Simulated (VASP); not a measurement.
## CsLi4Fe: single point with PBE

Crystal: CsLi4Fe.

```
Cs Li Fe
1.0
     0.00000    3.66154    3.66154
     3.66154    0.00000    3.66154
     3.66154    3.66154    0.00000
Cs Li Fe
1 4 1
Cartesian
  5.4923 5.4923 5.4923
  2.7377 0.9239 2.7377
  2.7377 2.7377 0.9239
  0.9239 0.9239 0.9239
  0.9239 2.7377 2.7377
  3.6615 3.6615 3.6615
```

The cell was built by a generator and needn't be a form met in nature.

The cell isn't the ideal one: species swapped into the CeInNi4 type (F-43m, No. 216).

```
Program                : VASP 6.6.1
Task                   : single point
Functional             : PBE
Potentials or basis    : VASP PAW PBE potentials, release 64 (Cs_sv, Li_sv, Fe)
Cutoff                 : 520 eV
k mesh                 : 4 × 4 × 4
Occupations            : gaussian, width 0.1 eV
Spin                   : collinear spin, typed start
Starting moments       : [0.0, 0.0, 0.0, 0.0, 0.0, 4.0] μB
Dipole correction      : no
Further INCAR settings : ALGO = Normal; EDIFF = 1e-06; NBANDS = 28
```

- Largest force: 0.222 eV/Å
- Band gap on the k mesh: none (metal or under the smearing width)
- Net moment: 2.59 μB per cell
- Site moments: Cs +0.00; Li -0.01; Fe +2.78 μB
- Valence electrons inside the program's atomic spheres: Cs 6.65; Li 2.13; Fe 6.80

Forces on the atoms (eV/Å):
```
Cs   0.000  0.000  0.000
Li  -0.128  0.128 -0.128
Li  -0.128 -0.128  0.128
Li   0.128  0.128  0.128
Li   0.128 -0.128 -0.128
Fe   0.000  0.000  0.000
```

Levels at points of the mesh, in eV from the Fermi level:
Spin up:
```
           k point  band 13  band 14  band 15  band 16  band 17  band 18
(0.00, 0.00, 0.00)    -2.25    -2.25     0.02     0.02     0.02     0.12
(0.50, 0.00, 0.00)    -2.14    -2.14    -0.70     0.45     0.46     0.46
(0.50, 0.50, 0.00)    -2.06    -1.62    -1.47    -0.07     1.85     1.85
```
Spin down:
| k point | band 10 | band 11 | band 12 | band 13 | band 14 | band 15 | band 16 | band 17 |
| --- | --- | --- | --- | --- | --- | --- | --- | --- |
| (0.00, 0.00, 0.00) | -0.83 | -0.83 | -0.10 | -0.10 | -0.10 | 0.42 | 0.52 | 0.52 |
| (0.50, 0.00, 0.00) | -1.13 | -0.74 | -0.74 | -0.07 | -0.06 | 0.38 | 0.92 | 1.00 |
| (0.50, 0.50, 0.00) | -1.94 | -0.66 | -0.32 | 0.17 | 0.17 | 0.21 | 0.77 | 1.97 |

It took 70 s on 1 thread of Intel(R) Xeon(R) Platinum 8488C (Sapphire Rapids) (shared host), peak memory 0.29 GiB.

Caveat: the k mesh is coarse (spacing up to 0.37 Å⁻¹), so the values aren't converged. Spin-orbit coupling is left out, which matters for the levels of Cs.
